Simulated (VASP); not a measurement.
Energy against volume of EuO (rock salt). Calculation: PW91 GGA, VASP's PBE PAW potentials (set 64) (plane waves; VASP). Run with 520 eV cut-off, 9×9×9 Γ-centred mesh, Gaussian smearing of 0.050 eV, potentials Eu_2 O.

The 4f electrons are frozen in the core of the lanthanide potential, so 4f levels, which can set the real gap, and their magnetism are missing.

| V (Å³/atom) | E (eV/atom) |
|---|---|
| 14.936 | -6.68692 |
| 15.398 | -6.69244 |
| 15.860 | -6.68809 |
| 16.322 | -6.67542 |

Fit these four points and predict the energy of the run at 14.474 Å³/atom.

A cubic in V^(−2/3), the third-order Birch-Murnaghan form, passes through the four points with V0 = 15.41 Å³/atom and B0 = 113 GPa, and gives -6.6697 eV/atom there. The run gave -6.6697 eV/atom, -0.1 meV/atom from the fit; all five points give B0 = 113 GPa.

The compound is EuO in the rock salt structure. It was relaxed first, which changed the volume by -9 %.
